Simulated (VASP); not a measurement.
These are PBE GGA, VASP's PBE PAW potentials (set 64) (plane waves; VASP) values and carry that method's errors.

VASP input:

### INCAR
```
ENCUT = 620
PSTRESS = 50   ! kbar
EDIFF = 1E-6   ! SCF stop (eV)
LCHARG = F
NSW = 40   ! most ionic steps
IBRION = 2   ! conjugate gradients
GGA = PE   ! PBE
ISIF = 3   ! ions, shape and volume
ISMEAR = 0
NELM = 100
SIGMA = 0.05   ! width (eV)
ALGO = Normal   ! blocked Davidson
LREAL = F   ! projection in real space or not
LWAVE = F
LASPH = T   ! aspherical one-centre terms
EDIFFG = -0.02   ! ionic stop
PREC = Accurate
SYSTEM = CaB6
```

**POSCAR**
```
CaB6
1
    4.1480103025     0.0000000000     0.0000000000
    0.0000000000     4.1480103025     0.0000000000
    0.0000000000     0.0000000000     4.1480103025
Ca B
1 6
Direct
  0.0000000000   0.0000000000   0.0000000000
  0.7983982681   0.5000000000   0.5000000000
  0.5000000000   0.2016017319   0.5000000000
  0.5000000000   0.7983982681   0.5000000000
  0.2016017319   0.5000000000   0.5000000000
  0.5000000000   0.5000000000   0.7983982681
  0.5000000000   0.5000000000   0.2016017319
```

KPOINTS:
```
Automatic mesh
0
Gamma
6 6 6
0 0 0
```

POTCAR, in this order: Ca_sv B (PBE.64 set). Program: vasp_std.

Energy and stress use the plane-wave basis of the starting cell.

**Question.** Estimate the energy per atom (σ→0, without the pressure–volume term), volume per atom.

**Answer.** 
```json
{
 "energy per atom (σ→0)": "-6.427 eV/atom",
 "volume_per_atom": "9.88 Å³/atom"
}
```

OSZICAR:
```
...
       N       E                     dE             d eps       ncg     rms          rms(c)
DAV:   1    -0.449894419886E+02   -0.10666E-01   -0.24137E-01   734   0.329E+00    0.196E-01
DAV:   2    -0.449882589724E+02    0.11830E-02   -0.72938E-03   992   0.640E-01    0.990E-02
DAV:   3    -0.449879078441E+02    0.35113E-03   -0.25361E-03   792   0.307E-01    0.179E-02
DAV:   4    -0.449879029996E+02    0.48445E-05   -0.26013E-04   988   0.108E-01    0.131E-02
DAV:   5    -0.449879029922E+02    0.74926E-08   -0.22011E-05  1212   0.277E-02    0.634E-03
DAV:   6    -0.449879022768E+02    0.71536E-06   -0.27422E-06  1000   0.146E-02
   5 F= -.42829814E+02 E0= -.42829670E+02  d E =-.107086E-02
```

The compound is CaB6 in the cab6 structure. This run relaxes it under an external pressure of 5 GPa. F and E0 in the last line of OSZICAR include the pressure–volume term, so they are enthalpies; the energies in the DAV lines don't. Symmetry was kept, so distortions that lower it aren't found.
